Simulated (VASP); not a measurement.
All values below come from r2SCAN meta-GGA, VASP's PBE PAW potentials (set 64) (plane waves; VASP 6.6.1).

VASP input:

INCAR:
```
SIGMA=0.05   # width (eV)
LVHAR=.TRUE.
ALGO=Normal   # blocked Davidson
IDIPOL=3
LCHARG=.FALSE.
NELMIN=4
LWAVE=.FALSE.
ENCUT=450   # plane-wave cut-off (eV)
EDIFF=1E-6
METAGGA=R2SCAN
NELM=100
DIPOL=0.5 0.5 0.5
LREAL=.FALSE.   # projection in real space or not
LORBIT=11
LASPH=.TRUE.
ISMEAR=0
LMIXTAU=.TRUE.
SYSTEM=GaN(100) slab
LMAXMIX=4   # l cut-off of mixed one-centre charges
PREC=Normal
LDIPOL=.TRUE.
```

**POSCAR**
```
GaN(100) slab
1
    5.1911628772     0.0000000000     0.0000000000
    0.0000000000     3.1892953867     0.0000000000
    0.0000000000     0.0000000000    26.0447299194
Ga N
8 8
Direct
  0.0201183040   0.0000000000   0.6739383906
  0.4885861312   0.5000000000   0.6443269184
  0.0047110351   0.5000000000   0.5701786968
  0.4986216666   0.0000000000   0.5358247836
  0.9986216666   0.0000000000   0.4641752164
  0.5047110351   0.5000000000   0.4298213032
  0.9885861312   0.5000000000   0.3556730816
  0.5201183040   0.0000000000   0.3260616094
  0.3697008107   0.0000000000   0.6759065689
  0.8721113743   0.5000000000   0.6434568506
  0.3773056321   0.5000000000   0.5694881098
  0.8768450460   0.0000000000   0.5359600307
  0.3768450460   0.0000000000   0.4640399693
  0.8773056321   0.5000000000   0.4305118902
  0.3721113743   0.5000000000   0.3565431494
  0.8697008107   0.0000000000   0.3240934311
```

File KPOINTS:
```
Regular mesh
0
G
 4 6 1
```

POTCAR, in this order: Ga_d N (PBE.64 set). Program: vasp_std. Read from the step before: WAVECAR.

The run wrote:

**OSZICAR**
```
       N       E                     dE             d eps       ncg     rms          rms(c)
DAV:   1    -0.171123138062E+03   -0.17112E+03   -0.25960E-03  2092   0.320E-01    0.127E-02
DAV:   2    -0.171123336374E+03   -0.19831E-03   -0.22869E-04  2420   0.159E-01    0.824E-03
DAV:   3    -0.171123328873E+03    0.75016E-05   -0.46662E-05  2246   0.504E-02    0.535E-03
DAV:   4    -0.171123280169E+03    0.48704E-04   -0.10634E-05  2112   0.395E-02    0.313E-03
DAV:   5    -0.171123204126E+03    0.76044E-04   -0.76220E-06  1856   0.203E-02    0.141E-03
DAV:   6    -0.171123203231E+03    0.89412E-06   -0.43260E-06  1504   0.150E-02
   1 F= -.17112320E+03 E0= -.17112320E+03  d E =-.158645E-12
```

**OUTCAR**
```
------------------------ aborting loop because EDIFF is reached ----------------------------------------
  FORCE on cell =-STRESS in cart. coord.  units (eV):
  Direction    XX          YY          ZZ          XY          YZ          ZX
  --------------------------------------------------------------------------------------
  Total       -1.3513026      0.0918897     -6.1076366      0.0000000      0.0000000      0.0000000
  in kB       -5.0209272      0.3414273    -22.6936582      0.0000000      0.0000000      0.0000000
  external PRESSURE =      -9.1243860 kB  Pullay stress =       0.0000000 kB
  volume of cell :      431.20
      direct lattice vectors                 reciprocal lattice vectors
     5.191162877  0.000000000  0.000000000     0.192635065  0.000000000  0.000000000
     0.000000000  3.189295387  0.000000000     0.000000000  0.313548881  0.000000000
     0.000000000  0.000000000 26.044729919     0.000000000  0.000000000  0.038395484
 POSITION                                       TOTAL-FORCE (eV/Angst)
 -----------------------------------------------------------------------------------
      0.10444      0.00000     17.55254        -0.230155      0.000000     -1.279311
      2.53633      1.59465     16.78132         0.237061      0.000000      0.060325
      0.02446      1.59465     14.85015        -0.209552      0.000000      0.108089
      2.58843      0.00000     13.95541         0.139223      0.000000     -0.133065
      5.18401      0.00000     12.08932         0.139223      0.000000      0.133065
      2.62004      1.59465     11.19458        -0.209552      0.000000     -0.108089
      5.13191      1.59465      9.26341         0.237061      0.000000     -0.060325
      2.70002      0.00000      8.49219        -0.230155      0.000000      1.279311
      1.91918      0.00000     17.60380         0.267839      0.000000      0.080140
      4.52727      1.59465     16.75866        -0.282769      0.000000      0.538961
      1.95865      1.59465     14.83216         0.075263      0.000000      0.452491
      4.55185      0.00000     13.95893         0.003091      0.000000      0.105738
      1.95626      0.00000     12.08580         0.003091      0.000000     -0.105738
      4.55424      1.59465     11.21257         0.075263      0.000000     -0.452491
      1.93169      1.59465      9.28607        -0.282769      0.000000     -0.538961
      4.51476      0.00000      8.44093         0.267839      0.000000     -0.080140
 -----------------------------------------------------------------------------------
    total drift:                               -0.131325     -0.000000      0.000149
  FREE ENERGIE OF THE ION-ELECTRON SYSTEM (eV)
  ---------------------------------------------------
  free  energy   TOTEN  =      -171.1232032315 eV

  energy  without entropy=     -171.1232032315  energy(sigma->0) =     -171.12320323

 total charge

# of ion       s       p       d       tot
------------------------------------------
    1        0.821   0.827  10.148  11.796
    2        0.754   0.863  10.192  11.808
    3        0.755   0.858  10.180  11.793
    4        0.755   0.881  10.194  11.830
    5        0.755   0.881  10.194  11.830
    6        0.755   0.858  10.180  11.793
    7        0.754   0.863  10.192  11.808
    8        0.821   0.827  10.148  11.796
    9        1.249   2.481   0.000   3.730
   10        1.247   2.474   0.000   3.721
   11        1.240   2.518   0.000   3.758
   12        1.238   2.514   0.000   3.753
   13        1.238   2.514   0.000   3.753
   14        1.240   2.518   0.000   3.758
   15        1.247   2.474   0.000   3.721
   16        1.249   2.481   0.000   3.730
--------------------------------------------------
tot         16.119  26.831  81.426 124.376
```
(Selected blocks of OUTCAR.)

### OUTCAR
```
 val. band max:       -0.9505865968   @ k =   0.0000   0.0000   0.0000

 cond. band min:       0.5442763364   @ k =   0.0000   0.0000   0.0000


 Fermi energy:        -0.7122149659

 k-point     1 :       0.0000    0.0000    0.0000
  band No.  band energies     occupation
      1     -17.6653      2.00000
      2     -17.3964      2.00000
      3     -17.1276      2.00000
      4     -16.8974      2.00000
      5     -16.7531      2.00000
      6     -16.6555      2.00000
      7     -16.5323      2.00000
      8     -16.5188      2.00000
      9     -15.2749      2.00000
     10     -15.2748      2.00000
     11     -15.2155      2.00000
     12     -15.2130      2.00000
     13     -15.1394      2.00000
     14     -15.1391      2.00000
     15     -15.1058      2.00000
     16     -15.1058      2.00000
     17     -14.9148      2.00000
     18     -14.9021      2.00000
     19     -14.8994      2.00000
     20     -14.8970      2.00000
     21     -14.8695      2.00000
     22     -14.8542      2.00000
     23     -14.7887      2.00000
     24     -14.7834      2.00000
     25     -14.7633      2.00000
     26     -14.7219      2.00000
     27     -14.7152      2.00000
     28     -14.6528      2.00000
     29     -14.6171      2.00000
     30     -14.6010      2.00000
     31     -14.5984      2.00000
     32     -14.5658      2.00000
     33     -14.4982      2.00000
     34     -14.4471      2.00000
     35     -14.4311      2.00000
     36     -14.4278      2.00000
     37     -14.3244      2.00000
     38     -14.3242      2.00000
     39     -14.2082      2.00000
     40     -14.2050      2.00000
     41     -14.1253      2.00000
     42     -14.1250      2.00000
     43     -14.1080      2.00000
     44     -13.6040      2.00000
     45     -13.2768      2.00000
     46     -13.0554      2.00000
     47     -12.7791      2.00000
     48     -12.6759      2.00000
     49      -8.0044      2.00000
     50      -7.5310      2.00000
     51      -7.3113      2.00000
...
```

This is a static run at fixed atoms and cell. Its electronic loop converged, but the slab is not relaxed at this level: forces reach 1.3 eV/Å at the surface.

The cell is a thin slab with vacuum, built from GaN (wurtzite): (100) face.
